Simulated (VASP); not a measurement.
VASP runs on MnSe (space group F-43m) share one base input (PBEsol GGA, plane waves, VASP's PBE PAW potentials (set 64)) and change the settings named in each case.

INCAR:
```
! general
SYSTEM   =  MnSe
PREC     =  Accurate
ENCUT    =  300
LREAL    =  .FALSE.
LASPH    =  .TRUE.

! electronic loop
EDIFF    =  1E-6
NELM     =  100
ALGO     =  Normal
LMAXMIX  =  4

! smearing
ISMEAR   =  -1
SIGMA    =  0.05

! functional
GGA      =  PS

! spin
ISPIN    =  2
MAGMOM   =  4.0 0.0

! ions
ISIF     =  2

! output
LWAVE    =  .FALSE.
LCHARG   =  .FALSE.
LORBIT   =  11
```

**POSCAR**
```
MnSe
1.0
  0.0000000000   2.9100000000   2.9100000000
  2.9100000000   0.0000000000   2.9100000000
  2.9100000000   2.9100000000   0.0000000000
Mn Se
1 1
Direct
  0.0000000000   0.0000000000   0.0000000000
  0.2500000000   0.2500000000   0.2500000000
```

KPOINTS:
```
Automatic mesh
0
G
  8 8 8
```

POTCAR, in this order: Mn_pv Se (PBE.64 set). Program: vasp_std.

| change | E(σ→0) (eV/atom) | pressure (GPa) | gap on the mesh (eV) | moment (μB) | −TS (eV) |
|---|---|---|---|---|---|
| base run | -6.9427 | -0.39 | 0.00 | 4.87 | -0.0078 |
| GGA removed, POTCAR Mn_pv Se (LDA.64 set) | -6.9807 | [?] | 0.00 | [?] | [?] |
| GGA_COMPAT = .FALSE., ISPIN removed, LNONCOLLINEAR = .TRUE., LSORBIT = .TRUE., MAGMOM = 0.0 0.0 4.0 0.0 0.0 0.0, program vasp_ncl | -6.9588 | -0.40 | 0.00 | - | -0.0079 |
| KPOINTS 2×2×2 Γ-centred mesh | -6.6786 | -4.36 | 0.00 | 4.25 | -0.0002 |
| LDAU = .TRUE., LDAUJ = 0 0, LDAUL = 2 -1, LDAUTYPE = 2, LDAUU = 8.0 0 | -5.9094 | [?] | [?] | [?] | [?] |

Task: Complete the blanks.

Result: 
- LDAU = .TRUE., LDAUJ = 0 0, LDAUL = 2 -1, LDAUTYPE = 2, LDAUU = 8.0 0, pressure (GPa): 5.86
- LDAU = .TRUE., LDAUJ = 0 0, LDAUL = 2 -1, LDAUTYPE = 2, LDAUU = 8.0 0, gap on the mesh (eV): 1.14
- LDAU = .TRUE., LDAUJ = 0 0, LDAUL = 2 -1, LDAUTYPE = 2, LDAUU = 8.0 0, moment (μB): 5.00
- LDAU = .TRUE., LDAUJ = 0 0, LDAUL = 2 -1, LDAUTYPE = 2, LDAUU = 8.0 0, −TS (eV): 0.0000
- GGA removed, POTCAR Mn_pv Se (LDA.64 set), pressure (GPa): -3.91
- GGA removed, POTCAR Mn_pv Se (LDA.64 set), moment (μB): 4.72
- GGA removed, POTCAR Mn_pv Se (LDA.64 set), −TS (eV): -0.0126

Energies of different potentials or functionals have different zeros.  At 300 eV the pressure can carry a Pulay error.

Left out are runs that ran out of time, are held back, or changed the cell or the kind of run, fixed moments of cells without a moment, rows past the twelfth, gaps on odd meshes, pressures of charged cells and columns that move by less than the noise.

The structure comes from a measured MnSe entry of the Crystallography Open Database, whose conditions weren't checked. The cell was not relaxed at this level. With one Mn atom per cell, only ferromagnetic order was run. MnSe is an antiferromagnetic semiconductor, so the gaps, moments and pressures here aren't those of its magnetic ground state.
